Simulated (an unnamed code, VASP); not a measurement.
**One calculation of LuHfF, two programs**

```xyz
3
Lattice="3.9314 0.0000 0.0000 -1.9657 3.4047 0.0000 0.0000 0.0000 4.2524" Properties=species:S:1:pos:R:3 pbc="T T T"
Lu    0.0000    0.0000    0.0000
Hf    0.0000    2.2698    2.1262
F     1.9657    1.1349    2.1262
```

Change from the starting cell: species swapped into the EuGaSi type (P-6m2, No. 187).

Alike in both runs: task relaxation of cell and atoms; functional PBE; k mesh 6 × 6 × 4; occupations gaussian, width 0.1 eV; no spin polarisation.

|  | VASP | unnamed code |
| --- | --- | --- |
| version | VASP 6.6.1 | unnamed code |
| potentials or method | VASP PAW PBE potentials, release 64 (Lu, Hf_pv, F) | scalar-relativistic, plane waves, PAW |
| plane-wave cutoff (eV) | 600 | 420 |
| valence electrons in the cell | 42 | 58 |

VASP gave:

| Property | Result |
| --- | --- |
| gap on the k mesh at the Fermi level, each at its own relaxed structure (eV) | none |
| relaxed volume (Å³/atom) | 21.83 |
| relaxed cell length with the largest relative difference (Å) | 5.604 |
| energy change over the relaxation (meV/atom) | -346 |

**Question.** Which values does the unnamed code return?

**Answer.** gap on the k mesh at the Fermi level, each at its own relaxed structure (eV): none; relaxed volume (Å³/atom): 22.59; relaxed cell length with the largest relative difference (Å): 5.798; energy change over the relaxation (meV/atom): -366.

A gap of «none» marks a metal or a gap that the smearing closes. The two sets of potentials don't hold the same shells in valence.

Caveats: the k mesh is coarse (spacing up to 0.37 Å⁻¹), so the values aren't converged; the volume moved by over 15 % (VASP). Spin-orbit coupling is left out, which matters for the levels of Hf, Lu.

Run times:

|  | VASP | unnamed code |
| --- | --- | --- |
| wall time | not given | 5.2 min |
| run on | 1 core | 1 thread |
| processor | AMD EPYC 9R45 (Zen 5) | Intel Xeon at 2.5 GHz (Skylake/Cascade Lake) |
| launch command | `mpirun -np 1 vasp_std > vasp.out` | `dft run input.yaml --threads 1 --pin off --max-ram 2560MiB --backend cpu --events-out ev --progress --plain --runs-dir out` |

Each run was timed once on a host shared with other jobs, which can slow it. The unnamed code's time covers its whole relaxation, of 14 steps. The unnamed code was a development build.
